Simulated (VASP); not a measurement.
Here is the system:

```
CELL_PARAMETERS angstrom
      2.05569     1.18685     6.71759
     -2.05569     1.18685     6.71759
      0.00000    -2.37371     6.71759
ATOMIC_POSITIONS crystal
  Sn 0.50000 0.50000 0.50000
  Pb 0.00000 0.00000 0.00000
  S  0.24719 0.24719 0.24719
  S  0.75281 0.75281 0.75281
```

The numbers are results of PBEsol GGA with spin-orbit coupling, VASP's PBE PAW potentials (set 64) (plane waves; VASP), not measurements. Settings: 400 eV cut-off, 6×6×6 Γ-centred mesh, Gaussian smearing of 0.050 eV, potentials Sn_d Pb_d S.

Question: The job: SnPbS2 (space group R-3m), 4 atoms, PBEsol+SOC, static run followed by bands along seven high-symmetry lines, 400 eV, 6×6×6 Γ-centred mesh. Roughly how much core time does it take on a busy server core?

Answer: About 10 core-minutes (one run on a shared machine, a rough figure). It had 32 irreducible k-points, 48 bands, up to 3614 plane-wave coefficients per band (both spinor components together) and 13 electronic steps.

The structure comes from a computed database's SnPbS2 entry (R-3m); how it stands against other phases isn't given here. It was relaxed first, which changed the volume by -6 %.
